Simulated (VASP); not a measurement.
Here is the system:

```
MnSb
1.0
    1.96911    -3.41061     0.00000
    1.96911     3.41061     0.00000
    0.00000     0.00000     5.38356
Mn Sb
2 2
Direct
  0.00000   0.00000   0.50000
  0.00000   0.00000   0.00000
  0.33333   0.66667   0.25000
  0.66667   0.33333   0.75000
```
Starting moments (μB, in the order of the record's atoms Mn Mn Sb Sb): 2.8 2.8 -0.1 -0.1.

All values below come from PBEsol GGA, VASP's PBE PAW potentials (set 64) (plane waves; VASP 6.6.1). Numerical set-up: 480 eV cut-off, 8×8×6 Γ-centred mesh, first-order Methfessel-Paxton smearing of 0.10 eV, potentials Mn_pv Sb.

**Question.** Give the stress tensor in GPa (positive for a compressed cell).

**Answer.** 
```
2.95  0.00  0.00
0.00  2.95  0.00
0.00  0.00  2.98
```
The pressure is its mean diagonal, 2.96 GPa.

The compound is MnSb in the NiAs type structure. This cell was strained or had an atom moved on purpose.
